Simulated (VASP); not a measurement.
```xyz
3
Lattice="1.8850 -3.2649 0.0000 1.8850 3.2649 0.0000 0.0000 0.0000 6.1400" Properties=species:S:1:pos:R:3 pbc="T T T"
Zr     0.0000     0.0000     0.0000
Se     1.8850     1.0883     1.5657
Se     1.8850    -1.0883     4.5743
```

The base run (VASP): PBE GGA, plane waves, VASP's PBE PAW potentials (set 64). Run with 400 eV cut-off, 7×7×4 Γ-centred mesh, Gaussian smearing of 0.050 eV, potentials Zr_sv Se.

One setting is varied; ΔE counts from the base run. The base run took about 10 core-seconds. The timings are rough (shared machines, no repeats); factors under 2 mean little.

```csv
setting,cost over the base run,electronic steps,ΔE (meV/atom)
base run,reference,14,0.0
ALGO = Fast,within a factor of 2,19,0.0
ALGO = All,within a factor of 2,25,0.0
ALGO = Conjugate,within a factor of 2,25,0.0
ALGO = VeryFast,?,?,?
```

Task: What belongs in the gaps?

Result: 
- ALGO = VeryFast, cost over the base run: about 3 times
- ALGO = VeryFast, electronic steps: 41
- ALGO = VeryFast, ΔE (meV/atom): 99.4

The solver alone should not change the converged energy, and the other four runs agree. VeryFast (RMM-DIIS throughout) stopped on a state above the ground state here, so its energy is not usable.

Left out are runs that failed, have no time on record or changed the cell.

The compound is ZrSe2 in the 1T layered structure. The cell was not relaxed at this level.
